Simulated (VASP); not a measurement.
Here is the system:

```
CELL_PARAMETERS angstrom
      0.00000     2.83110     2.84214
      2.94064     0.00000     2.84214
      2.94064     2.83110     0.00000
ATOMIC_POSITIONS crystal
  Li 0.25000 0.25000 0.25000
  Li 0.75000 0.75000 0.75000
  S  0.99299 0.00701 0.00701
```

The numbers are results of PBE GGA, VASP's PBE PAW potentials (set 64) (plane waves; VASP), not measurements. Settings: 520 eV cut-off, 6×6×6 Γ-centred mesh, Gaussian smearing of 0.050 eV, potentials Li_sv S.

What does the run give for the energy per atom (σ→0), largest force?

```json
{
  "energy per atom (σ→0)": "-3.994 eV/atom",
  "largest_force": "0.00547 Ry/bohr"
}
```

Total energies compare only between runs with the same potentials, cut-off and functional.

The compound is Li2S in the antifluorite structure. The cell was not relaxed at this level, atoms are displaced from their ideal sites.
